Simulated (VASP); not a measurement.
Level of theory: PBE GGA, VASP's PBE PAW potentials (set 64) (plane waves; VASP).

VASP input:

File KPOINTS:
```
Automatic mesh
0
Gamma
8 5 1
0 0 0
```

POSCAR:
```
Y(100) slab
1
    3.6569275307     0.0000000000     0.0000000000
    0.0000000000     5.6438162940     0.0000000000
    0.0000000000     0.0000000000    24.5294455569
Y
6
Direct
  0.5000000000   0.5000000000   0.3982438174
  0.0000000000   0.0000000000   0.3525790955
  0.0000000000   0.5000000000   0.5239272547
  0.5000000000   0.0000000000   0.4760727453
  0.5000000000   0.5000000000   0.6474209045
  0.0000000000   0.0000000000   0.6017561826
```

### INCAR
```
SYSTEM = Y(100) slab
PREC = Normal; ENCUT = 400; LREAL = F
LASPH = T
EDIFF = 1E-6; NELM = 100; NELMIN = 4
ALGO = Normal; LMAXMIX = 4
ISMEAR = 1; SIGMA = 0.1
GGA = PE
LWAVE = F; LCHARG = F; LORBIT = 11
LVHAR = T
DIPOL = 0.5 0.5 0.5
LDIPOL = T; IDIPOL = 3
```

POTCAR, in this order: Y_sv (PBE.64 set). Program: vasp_std. Read from the step before: WAVECAR.

Estimate the energy per atom (σ→0), band gap (on the k-mesh).

```
Property                                                     Value
------------------------  ----------------------------------------
energy per atom (σ→0)                               -6.010 eV/atom
band gap (on the k-mesh)  none (metal, semimetal or under 0.01 eV)
```

OSZICAR:
```
...
DAV:   3    -0.360552846000E+02    0.36120E-02   -0.96754E-03  1525   0.275E-01    0.161E-01
DAV:   4    -0.360553052230E+02   -0.20623E-04   -0.76310E-04  1564   0.526E-02    0.717E-02
DAV:   5    -0.360553016332E+02    0.35898E-05   -0.64674E-05  1429   0.190E-02    0.211E-02
DAV:   6    -0.360553027107E+02   -0.10775E-05   -0.46119E-06  1157   0.552E-03    0.162E-02
DAV:   7    -0.360553044164E+02   -0.17058E-05   -0.18451E-06  1070   0.371E-03    0.363E-03
DAV:   8    -0.360553056682E+02   -0.12517E-05   -0.27756E-07   879   0.204E-03    0.348E-03
DAV:   9    -0.360553062551E+02   -0.58691E-06   -0.10058E-07   837   0.128E-03
   1 F= -.36055306E+02 E0= -.36058405E+02  d E =0.929721E-02
```

The cell is a thin slab with vacuum, built from Y (hcp): (100) face.
